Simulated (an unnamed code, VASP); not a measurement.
# Si26C27 (V_Si) in two plane-wave programs

Aim: how closely do two programs agree when they are given the same cell, functional and k mesh? The cell is taken from a series of runs on this material, whose earlier steps may have relaxed, scaled, displaced or heated it; both programs get it as it stands.

Main program and level: unnamed code; plane waves, with VASP 6.6.1 beside it; r2SCAN.

## 1. The structure

The cell holds 53 atoms: 26 Si and 27 C. Cell: a = 9.242 Å, b = 9.242 Å, c = 9.242 Å, α = 60.0°, β = 60.0°, γ = 60.0°. It derives from SiC (SiC (F-43m)). Nearest the centre at fractional (0.333, 0.667, 0.667): C44 at 2.03 Å, C43 at 2.04 Å, C41 at 2.04 Å, C35 at 2.05 Å, Si26 at 3.06 Å, Si25 at 3.06 Å, Si23 at 3.06 Å, Si12 at 3.06 Å.

Structure file:

```
Si C
1.0
     0.00000    6.53489    6.53489
     6.53489    0.00000    6.53489
     6.53489    6.53489    0.00000
Si C
26 27
Direct
  0.99964 0.99984 0.00002
  0.99965 0.99985 0.33414
  0.00110 0.99892 0.66688
  0.99965 0.33396 0.00003
  0.99921 0.33352 0.33370
  0.99919 0.33350 0.66729
  0.00110 0.66671 0.99910
  0.99919 0.66711 0.33367
  0.00124 0.66659 0.66676
  0.33342 0.99996 0.00014
  0.33240 0.99892 0.33558
  0.33251 0.99822 0.66699
  0.33240 0.33541 0.99910
  0.33280 0.33350 0.33367
  0.33228 0.33555 0.66676
  0.33251 0.66682 0.99839
  0.33228 0.66659 0.33573
  0.66566 0.99997 0.00015
  0.66554 0.99984 0.33413
  0.66566 0.99996 0.66791
  0.66554 0.33395 0.00002
  0.66554 0.33396 0.33414
  0.66461 0.33541 0.66688
  0.66566 0.66773 0.00014
  0.66461 0.66671 0.33558
  0.66391 0.66682 0.66699
  0.08263 0.08359 0.08377
  0.08253 0.08403 0.41702
  0.08254 0.08407 0.75017
  0.08253 0.41684 0.08421
  0.08262 0.41693 0.41710
  0.08251 0.41682 0.75016
  0.08254 0.74999 0.08424
  0.08251 0.74998 0.41700
  0.06207 0.75709 0.75726
  0.41536 0.08417 0.08435
  0.41568 0.08407 0.41703
  0.41536 0.08423 0.74985
  0.41568 0.41685 0.08424
  0.41567 0.41682 0.41700
  0.42278 0.39638 0.75726
  0.41536 0.74967 0.08440
  0.42278 0.75709 0.39656
  0.42228 0.75659 0.75677
  0.74928 0.08358 0.08376
  0.74928 0.08359 0.41711
  0.74986 0.08417 0.74984
  0.74928 0.41694 0.08377
  0.74972 0.41684 0.41702
  0.74976 0.41685 0.75017
  0.74986 0.74967 0.08435
  0.74976 0.74999 0.41703
  0.74992 0.74967 0.74985
```

## 2. VASP: single point, r2SCAN, pair 1

With cell and atoms fixed, the geometry can't cause a difference; cores, projectors, grids and the points listed under the comparison can.

Lines of VASP's logs that name or quote its potential files are left out.

INCAR reads:

```
SYSTEM = Si26C27
PREC = Accurate
ENCUT = 580
EDIFF = 1E-06
NELM = 120
ISMEAR = 0
SIGMA = 0.01
LREAL = Auto
ALGO = Normal
METAGGA = R2SCAN
LASPH = .TRUE.
NBANDS = 144
LORBIT = 11
LWAVE = .FALSE.
LCHARG = .FALSE.
ISIF = 2
ISYM = 2
GGA_COMPAT = .FALSE.
EFERMI = MIDGAP
LMIXTAU = .TRUE.
KPAR = 2
```

POSCAR reads:

```
Si26C27
1.0
    0.0000000000      6.5348887282      6.5348887282
    6.5348887282      0.0000000000      6.5348887282
    6.5348887282      6.5348887282      0.0000000000
Si C
26 27
Direct
    0.9996446642      0.9998448652      0.0000216795
    0.9996493862      0.9998495181      0.3341355806
    0.0010959909      0.9989213393      0.6668840086
    0.9996493862      0.3339587663      0.0000263324
    0.9992106374      0.3335200175      0.3336968318
    0.9991873390      0.3334967191      0.6672851957
    0.0010959908      0.6667071943      0.9990981536
    0.9991873390      0.6671083814      0.3336735334
    0.0012407185      0.6665875248      0.6667643391
    0.3334205331      0.9999647761      0.0001415904
    0.3323978142      0.9989213393      0.3355821853
    0.3325084191      0.9982168540      0.6669946135
    0.3323978142      0.3354053710      0.9990981536
    0.3327990013      0.3334967191      0.3336735334
    0.3322781447      0.3355500986      0.6667643391
    0.3325084191      0.6668177992      0.9983936683
    0.3322781447      0.6665875248      0.3357269129
    0.6656614085      0.9999707886      0.0001476029
    0.6655354851      0.9998448652      0.3341308586
    0.6656553960      0.9999647761      0.6679067275
    0.6655354851      0.3339540443      0.0000216795
    0.6655401380      0.3339587663      0.3341355806
    0.6646119592      0.3354053709      0.6668840086
    0.6656553960      0.6677299132      0.0001415904
    0.6646119592      0.6667071943      0.3355821853
    0.6639074739      0.6668177992      0.6669946135
    0.0826275449      0.0835905426      0.0837673570
    0.0825337723      0.0840313797      0.4170199667
    0.0825391912      0.0840650890      0.7501657745
    0.0825337723      0.4168431524      0.0842081940
    0.0826162184      0.4169255985      0.4171024128
    0.0825123328      0.4168217129      0.7501595810
    0.0825391912      0.7499889602      0.0842419033
    0.0825123328      0.7499827667      0.4169985272
    0.0620698101      0.7570877463      0.7572645606
    0.4153566490      0.0841693947      0.0843462090
    0.4156795801      0.0840650890      0.4170253856
    0.4153606526      0.0842261047      0.7498468470
    0.4156795801      0.4168485713      0.0842419033
    0.4156733866      0.4168217129      0.4169985272
    0.4227783662      0.3963791902      0.7572645606
    0.4153606526      0.7496700327      0.0844029190
    0.4227783662      0.7570877463      0.3965560045
    0.4222805856      0.7565899657      0.7567667800
    0.7492750534      0.0835844335      0.0837612478
    0.7492811626      0.0835905426      0.4171137393
    0.7498600146      0.0841693947      0.7498428434
    0.7492811626      0.4169369250      0.0837673570
    0.7497219996      0.4168431524      0.4170199667
    0.7497557089      0.4168485713      0.7501657745
    0.7498600146      0.7496660291      0.0843462090
    0.7497557089      0.7499889602      0.4170253856
    0.7499167246      0.7496700327      0.7498468470
```

KPOINTS reads:

```
Points of the shifted mesh
8
Reciprocal
 0.2500000000  0.2500000000  0.2500000000 1
 0.2500000000  0.2500000000  0.7500000000 1
 0.2500000000  0.7500000000  0.2500000000 1
 0.2500000000  0.7500000000  0.7500000000 1
 0.7500000000  0.2500000000  0.2500000000 1
 0.7500000000  0.2500000000  0.7500000000 1
 0.7500000000  0.7500000000  0.2500000000 1
 0.7500000000  0.7500000000  0.7500000000 1
```

The projector-augmented-wave data sets are Si and C (PBE family, release 64).

Launch:

```console
> mpirun -np 8 vasp_std
```

Numbers of over 12 decimals in the logs are rounded to 6 here.

The program printed:

```text
[banner, memory and clock lines left out]
running    8 mpi-ranks, on    1 nodes
[...]
|                                                                             |
|           W    W    AA    RRRRR   N    N  II  N    N   GGGG   !!!           |
|           W    W   A  A   R    R  NN   N  II  NN   N  G    G  !!!           |
|           W    W  A    A  R    R  N N  N  II  N N  N  G       !!!           |
|           W WW W  AAAAAA  RRRRR   N  N N  II  N  N N  G  GGG   !            |
|           WW  WW  A    A  R   R   N   NN  II  N   NN  G    G                |
|           W    W  A    A  R    R  N    N  II  N    N   GGGG   !!!           |
|                                                                             |
|     For optimal performance we recommend to set                             |
|       NCORE = 2 up to number-of-cores-per-socket                            |
|     NCORE specifies how many cores store one orbital (NPAR=cpu/NCORE).      |
|     This setting can greatly improve the performance of VASP for DFT.       |
[...]
|               ----> ADVICE to this user running VASP <----                  |
|                                                                             |
|     You enforced a specific xc type in the INCAR file but a different       |
|     [... a line on the potential file left out ...]
|     I HOPE YOU KNOW WHAT YOU ARE DOING!                                     |
|                                                                             |

 LDA part: xc-table for (None), standard interpolation
 POSCAR, INCAR and KPOINTS ok, starting setup
[...]
entering main loop
       N       E                     dE             d eps       ncg     rms          rms(c)
DAV:   1     0.602564837250E+03    0.60256E+03   -0.10698E+05  2304   0.150E+03
DAV:   2    -0.503121057801E+03   -0.11057E+04   -0.10481E+04  2824   0.254E+02
DAV:   3    -0.580626655909E+03   -0.77506E+02   -0.76419E+02  2760   0.627E+01
DAV:   4    -0.582466176202E+03   -0.18395E+01   -0.18306E+01  2824   0.105E+01
[...]
DAV:  22    -0.505147070692E+03    0.35910E-04   -0.10307E-04  2592   0.277E-02    0.297E-02
DAV:  23    -0.505147110996E+03   -0.40304E-04   -0.55131E-05  2768   0.198E-02    0.111E-02
DAV:  24    -0.505147110797E+03    0.19830E-06   -0.63580E-06  2496   0.748E-03
   1 F= -.50514711E+03 E0= -.50514711E+03  d E =-.249889E-58
```

OUTCAR, selected parts (step 2):

```text
  Total        0.8874191      0.8874191      0.8874191      0.1456264      0.1456264      0.1456264
  in kB        2.5473860      2.5473860      2.5473860      0.4180288      0.4180288      0.4180288
  external PRESSURE =       2.5473860 kB  Pullay stress =       0.0000000 kB

 POSITION                                       TOTAL-FORCE (eV/Angst)
 -----------------------------------------------------------------------------------
      6.53402      6.53271     13.06644         0.081512      0.005121      0.005121
      8.71744      8.71614     13.06650         0.004301     -0.083443      0.004301
     10.88585      4.36517      6.53500        -0.007089      0.003142      0.636493
      2.18256      6.53277      8.71498         0.004301      0.004301     -0.083443
      4.36019      8.71040      8.70925         0.073895      0.073895      0.073895
      6.54000     10.89021      8.70894        -0.077057     -0.077057      0.072559
     10.88585      6.53616      4.36402        -0.007089      0.636493      0.003142
      6.54000      8.71010     10.88906        -0.077057      0.072559     -0.077057
      8.71331      4.36534      4.36418        -0.548936     -0.052624     -0.052624
      6.53558      2.17979      8.71352         0.143841     -0.184669     -0.184669
      8.72083      4.36517      8.70002         0.636493      0.003142     -0.007089
     10.88197      6.53164      8.69614         0.043408     -0.540657      0.043408
      8.72083      8.70118      4.36402         0.636493     -0.007089      0.003142
      4.35988      4.35532      4.35417         0.072559     -0.077057     -0.077057
[...]
-----------------------------------------------------------------------------------
    total drift:                               -0.002786     -0.003146     -0.003181

  FREE ENERGIE OF THE ION-ELECTRON SYSTEM (eV)
  ---------------------------------------------------
  free  energy   TOTEN  =      -505.1471107973 eV

  energy  without entropy=     -505.1471107973  energy(sigma->0) =     -505.14711080

[... 1 further part left out ...]
```

The gap is read on the k-mesh alone, so it is an upper bound where the band edges lie off the mesh. The PAW data sets were made with PBE, which is usual practice but a small mismatch for other functionals.

## 3. The unnamed code: single point, r2SCAN, pair 1

The unnamed code runs on its PAW soft_1 files.

The same cell, functional and mesh now go to the unnamed code.

input.yaml reads:

```yaml
crystal:
  checkpoint: "../qm1_M3.relax.run"
  host: checkpoint
basis:
  ecutwfc: 500
  xc_grid: 2
hamiltonian:
  xc: r2scan
  pseudopotentials: { kind: paw, paw: { folder: soft_1 } }
kpoints:
  mp_grid: { grid: [2, 2, 2], shift: [0.5, 0.5, 0.5] }
scf:
  occupations: { method: fixed }
  max_iter: 60
output:
  forces: true
  eigenvalues: true
  charged_corrections: { defect_position: [0.333333, 0.666667, 0.666667] }
checkpoint:
  read: "../qm1_M3.relax.run"
  write: "../qm1_M3.point_neutral.run"
  compress: false
  write_wavefunctions: false
  write_every: 100000
```

Launch:

```console
> dft run input.yaml --threads 8 --pin off --max-ram 15073MiB --backend cpu --events-out ev --progress --plain --runs-dir out
```

The program printed:

```text
Warning: the atoms were moved onto the symmetric positions of the space group found under crystal.symmetry.tolerance 1.0e-5 (fractional; no operation is sought that the atoms, as they stand in a round, miss by more than twice it, and no atom is moved by as much as it), and the run uses the moved positions. Before a round's move an operation carried an atom to 9.97e-5 Å from where it should land, the largest such dist [...]
[...]
PAW form: soft (Blöchl's): semilocal exchange-correlation on the pseudo side does not see the compensation charge
PAW frozen core: Si, regenerated for the run's functional (the file was generated under x = pbe(κ = 0.804, μ = 0.219515), c = pbe(β = 0.066725))
PAW frozen core: C, regenerated for the run's functional (the file was generated under x = pbe(κ = 0.804, μ = 0.219515), c = pbe(β = 0.066725))
PAW one-centre angular grid: Si, 302 points (default); XC on 160 Gauss nodes
PAW one-centre angular grid: C, 302 points (default); XC on 219 of its mesh's 2255 points in the sphere
Initial density: read from a saved state, or passed on in memory by an earlier SCF of this step, an earlier step, the calling program or the single point that the run made first, carried with its atoms to this geometry
Initial wavefunctions: pseudopotential atomic-orbital guess
Functional: x = r2scan, c = r2scan; τ floored in thin density (d = 2e-4 eV/Å³)
iter 1 solved again at ethr=3.10e-4 eV; its pass at ethr=3.10e-3 eV (dr2=6.56e-1 eV) is discarded
SCF iter   1: F=—  HF=-23419.035949 eV  |F-HF|=—  |Δ(HF+E_count)|=         —  Δρ=7.31e-3  dr2=6.66e-1  dr2_τ=2.25e-2  ethr=3.10e-4  ⟨swp⟩=1.0  Hψ=1570  notcnv=0  defer=101
preconditioner: auto → Resta (q_TF=auto, 2.322 Å⁻¹)  ε∞=4.3  [insulator: Δε(μ)=0.223 eV  Ē_g=12.671 eV  n_scr=112 (ndim 8)  ℏωp=22.9 eV  f_vac=0.000  ε∞_Penn≈4.3]
SCF iter   2: F=—  HF=-23418.903157 eV  |F-HF|=—  |Δ(HF+E_count)|=   1.33e-1  Δρ=3.06e-3  dr2=6.71e-2  dr2_τ=7.32e-3  ethr=3.10e-4  ⟨swp⟩=3.0  Hψ=399  notcnv=0  defer=102
SCF iter   3: F=—  HF=-23418.891316 eV  |F-HF|=—  |Δ(HF+E_count)|=   1.18e-2  Δρ=1.37e-3  dr2=1.05e-2  dr2_τ=2.89e-4  ethr=3.16e-5  ⟨swp⟩=3.5  Hψ=419  notcnv=0  defer=30
automatic band count: iteration 3 solves 123 bands in place of 159: the levels show a gap, and the empty bands left out lie too high to hold charge; the band table lists the bands solved (type scf.n_extra_bands for more)
SCF iter   4: F=—  HF=-23418.889583 eV  |F-HF|=—  |Δ(HF+E_count)|=   1.73e-3  Δρ=3.39e-4  dr2=1.16e-3  dr2_τ=1.33e-4  ethr=4.93e-6  ⟨swp⟩=2.5  Hψ=404  notcnv=0  defer=30
SCF iter   5: F=—  HF=-23418.889510 eV  |F-HF|=—  |Δ(HF+E_count)|=   7.27e-5  Δρ=1.68e-4  dr2=2.64e-4  dr2_τ=1.97e-5  ethr=5.48e-7  ⟨swp⟩=2.0  Hψ=418  notcnv=0  defer=30
SCF iter   6: F=—  HF=-23418.889508 eV  |F-HF|=—  |Δ(HF+E_count)|=   2.23e-6  Δρ=5.94e-5  dr2=2.45e-5  dr2_τ=1.82e-6  ethr=1.24e-7  ⟨swp⟩=2.0  Hψ=402  notcnv=0  defer=29
SCF iter   7: F=—  HF=-23418.889273 eV  |F-HF|=—  |Δ(HF+E_count)|=   2.35e-4  Δρ=1.53e-5  dr2=1.45e-6  dr2_τ=6.45e-8  ethr=1.16e-8  ⟨swp⟩=2.0  Hψ=404  notcnv=0  defer=22
SCF iter   8: F=-23418.889274 eV  HF=-23418.889274 eV  |F-HF|=4.14e-8  |Δ(HF+E_count)|=   7.85e-7  Δρ=3.36e-6  dr2=7.76e-8  dr2_τ=2.88e-9  ethr=4.72e-11  ⟨swp⟩=13.0  Hψ=1475  notcnv=0
SCF 1 converged in 8 iterations: F = -23418.889274 eV  dr2 = 7.76e-8
  greatest PAW one-centre occupation: 0.681 electrons in one spin orbital (limit 2), on the C atom at site 17 (counted from 0), in its partial waves of l = 0
SCF converged after 8 iterations
Free energy (F): -23418.889274 eV
Harris-Foulkes:  -23418.889274 eV  (|F-HF|=4.14e-8)
Internal energy: -23418.889274 eV  (E = F + TS)
E sigma→0 (E₀):  -23418.889274 eV
Fermi energy:    9.556538 eV
--- Per-component energies (eV) ---
  E_band       = 594.893822
  E_kinetic    = 3550.995320
  E_local      = -2756.944978  (includes V_loc(G=0)·N_el)
  E_nonlocal   = 1172.020295
  E_hartree    = 926.086205
  E_xc         = -2677.975443
  E_vxc        = -3118.670045  (∫ρ·V_xc dr)
  E_paw        = -16218.871172  (= ΣΔE_a)
  E_vpaw       = -250.631060  (= ΣTr[D̂ρ^β])
  E_aug_tail   = 0.000377  (compensation charges beyond the density's cutoff)
  E_vtau       = 145.951844  (kinetic-family band-sum trace: ∫τ·v_τ [+ j·A + Jᵃ·Aᵃ] dr)
  E_ewald      = -7411.543723
  E_core_change = -2.656155  (= ΣΔE_core)
  E_smearing   = -0.000000  (= −TS)
  E_closure    = -0.000000  (closes the sum)
  Σ components = -23418.889274   (vs F -23418.889274, Δ=0.00e0)
--- Forces (eV/Å), atoms counted from 1 ---
  atom   1  Si     0.08113452     0.00561517     0.00561517
  atom   2  C     -0.05401302     0.05111083     0.05111083
  atom   3  Si     0.00475671    -0.08142804     0.00475671
  atom   4  C     -0.07142396     0.05288119    -0.07142396
  atom   5  Si    -0.00683452    -0.00058088     0.64249442
  atom   6  C     -0.05984657     0.07203016    -0.09099369
  atom   7  Si     0.00475671     0.00475671    -0.08142804
  atom   8  C     -0.07142396    -0.07142396     0.05288119
  atom   9  Si     0.07406992     0.07406992     0.07406992
  atom  10  C     -0.00110754    -0.00110754    -0.00110754
  atom  11  Si    -0.07842496    -0.07842496     0.07598810
  atom  12  C      0.07854721     0.07854721     0.05752023
  atom  13  Si    -0.00683452     0.64249442    -0.00058088
  atom  14  C     -0.05984657    -0.09099369     0.07203016
  atom  15  Si    -0.07842496     0.07598810    -0.07842496
  atom  16  C      0.07854721     0.05752023     0.07854721
  atom  17  Si    -0.55498439    -0.05425745    -0.05425745
  atom  18  C      0.13853037    -0.16233574    -0.16233574
  atom  19  Si     0.14628591    -0.18389765    -0.18389765
  atom  20  C     -0.47131827    -0.00152581    -0.00152581
  atom  21  Si     0.64249442    -0.00058088    -0.00683452
  atom  22  C     -0.09099369     0.07203016    -0.05984657
  atom  23  Si     0.04683134    -0.54807926     0.04683134
  atom  24  C     -0.03392001     0.39351643    -0.03392001
[...]
atom  46  Si    -0.00058088    -0.00683452     0.64249442
  atom  47  C      0.07203016    -0.05984657    -0.09099369
  atom  48  Si    -0.18389765     0.14628591    -0.18389765
  atom  49  C     -0.00152581    -0.47131827    -0.00152581
  atom  50  Si    -0.00058088     0.64249442    -0.00683452
  atom  51  C      0.07203016    -0.09099369    -0.05984657
  atom  52  Si    -0.54807926     0.04683134     0.04683134
  atom  53  C      0.39351643    -0.03392001    -0.03392001
  max |Σ_I F_I| component: 4.36e-4 eV/Å
--- Band table (eV) ---
  k-point 0: bands = ["-7.0253", "-5.9526", "-5.2976", "-5.2976", "-5.1984", "-4.9168", "-4.9168", "-4.7917", "-4.6455", "-4.6455", "-4.3859", "-4.0217", "-3.6117", "-3.6117", "-3.3162", "-3.2217", "-3.2217", "-2.9866", "-2.5283", "-2.5283", "-2.4995", "-2.4253", "-2.4253", "-2.2377", "-2.2377", "-2.2214", "-2.0204", "0.9848", "1.3678", "1.4106", "1.4106", "1.5003", "1.5003", "1.5746", "1.5746", "1.5810", "1.6841", " [...]
  k-point 1: bands = ["-6.6713", "-6.2990", "-5.9310", "-5.6273", "-5.4916", "-4.8874", "-4.6034", "-4.5101", "-4.2587", "-4.0020", "-3.8969", "-3.7917", "-3.6777", "-3.5055", "-3.3639", "-3.2527", "-3.1886", "-3.0724", "-2.9608", "-2.9390", "-2.9060", "-2.4962", "-2.3069", "-2.2443", "-2.1089", "-2.0452", "-1.9641", "0.4739", "0.7872", "1.0008", "1.0530", "1.2593", "1.3259", "1.3443", "1.4676", "1.5118", "1.6173", " [...]
```

Run time: 4.7 s. Hardware: 8 threads of Intel Xeon 6975P-C (Granite Rapids), shared host; peak memory 1.6 GiB.

The column dr2 measures how far the density is from self-consistency, as an energy; F and HF (Harris–Foulkes) agree once it is small.

## 4. Differences

Known differences besides the potentials themselves: VASP keeps PBE cores, the unnamed code makes them for the functional; fixed occupations in the unnamed code, narrow Gaussian smearing in VASP; the cutoff is 500 eV in the unnamed code and 580 eV in VASP (PREC = Accurate, projectors in real space). Total energies have different zeros and are not compared.

Compared:

```
              quantity  unnamed  VASP  difference
gap on the k mesh (eV)   0.228  0.228       0.000
```

Forces on 10 of the 53 atoms, those with the largest forces and the largest differences (eV/Å; atoms numbered as in POSCAR):

```
atom         unnamed x, y, z            VASP x, y, z
 Si3   -0.007, -0.001, 0.642    -0.007, 0.003, 0.636
 Si7   -0.007, 0.642, -0.001    -0.007, 0.636, 0.003
Si11   0.642, -0.001, -0.007    0.636, 0.003, -0.007
Si12    0.047, -0.548, 0.047    0.043, -0.541, 0.043
Si13   0.642, -0.007, -0.001    0.636, -0.007, 0.003
Si15  -0.054, -0.555, -0.054  -0.053, -0.549, -0.053
Si16    0.047, 0.047, -0.548    0.043, 0.043, -0.541
Si23   -0.001, -0.007, 0.642    0.003, -0.007, 0.636
Si25   -0.001, 0.642, -0.007    0.003, 0.636, -0.007
Si26    -0.548, 0.047, 0.047    -0.541, 0.043, 0.043
```

The forces differ by 2.4 meV/Å r.m.s., which is 1.2 % of the r.m.s. force of 0.202 eV/Å (both taken over all components). A gap on the mesh is an upper bound, since the band edges may lie between its points.

(Continued in part 2 of 2.)

[Lines on the potential files, build, host, timing and source positions are cut from VASP's logs without a mark.]

[Logs are printed without paths, hosts, clocks, repeated set-up lines and the standing remarks that a program may print on its own settings, such as how far it seeks lower states.]

[Hosts, paths, dates, database ids (printed as entryN), source tags and the programs' standing remarks are cut or masked in the printed files.]

[VASP runs that did not converge can be left out without a line of their own.]
